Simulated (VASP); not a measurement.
A convergence study with VASP on CuGaSe$_{2}$ (space group no. 122 when undisturbed): a few settings are varied, all else stays as given below, so the limit is that of these other settings. One atom is moved off its site, so that forces are finite.

```xyz
8
Lattice="-2.7910 2.7910 5.4825 2.7910 -2.7910 5.4825 2.7910 2.7910 -5.4825" Properties=species:S:1:pos:R:3 pbc="T T T"
Ga     0.0000     0.0000     5.5324
Ga     2.7910     0.0000     2.7412
Cu     0.0000     0.0000     0.0000
Cu     0.0000     2.7910     2.7412
Se     1.3955     1.3955     6.8531
Se     1.3955    -1.3955     4.1118
Se     1.3955     1.3955     1.3706
Se    -1.3955     1.3955     4.1118
```

All values below come from PBE GGA, VASP's PBE PAW potentials (set 64) (plane waves; VASP). The last row used: 300 eV cut-off, 6×6×6 Γ-centred mesh, Fermi-Dirac smearing of 0.010 eV, potentials Ga_d Cu Se.

```json
[
 {"setting": "NBANDS = 36", "pressure (GPa)": "4.08", "largest force (eV/Å)": "0.526", "irreducible k-points": "68"},
 {"setting": "NBANDS = 37", "pressure (GPa)": "4.06", "largest force (eV/Å)": "0.525", "irreducible k-points": "68"},
 {"setting": "NBANDS = 38", "pressure (GPa)": "4.06", "largest force (eV/Å)": "0.525", "irreducible k-points": "68"},
 {"setting": "NBANDS = 39", "pressure (GPa)": "4.07", "largest force (eV/Å)": "0.525", "irreducible k-points": "68"},
 {"setting": "NBANDS = 40", "pressure (GPa)": "4.10", "largest force (eV/Å)": "0.525", "irreducible k-points": "68"},
 {"setting": "NBANDS = 42", "pressure (GPa)": "4.06", "largest force (eV/Å)": "0.525", "irreducible k-points": "68"},
 {"setting": "NBANDS = 46", "pressure (GPa)": "4.03", "largest force (eV/Å)": "0.525", "irreducible k-points": "68"},
 {"setting": "NBANDS = 52", "pressure (GPa)": "4.07", "largest force (eV/Å)": "0.526", "irreducible k-points": "68"},
 {"setting": "NBANDS = 68", "pressure (GPa)": "4.06", "largest force (eV/Å)": "0.526", "irreducible k-points": "68"}
]
```

The pressure scatters between 4.03 and 4.10 GPa with no trend in the number of bands, while the largest force stays at 0.525 to 0.526 eV/Å.

 

VASP warned of too few bands at NBANDS = 36.

Left out are rungs that failed or repeat a setting and relaxations that didn't move; long series are thinned to 24 rows.

The structure is a typed CuGaSe2 crystal (space group no. 122). The cell was not relaxed at this level, it is distorted from the ideal structure.
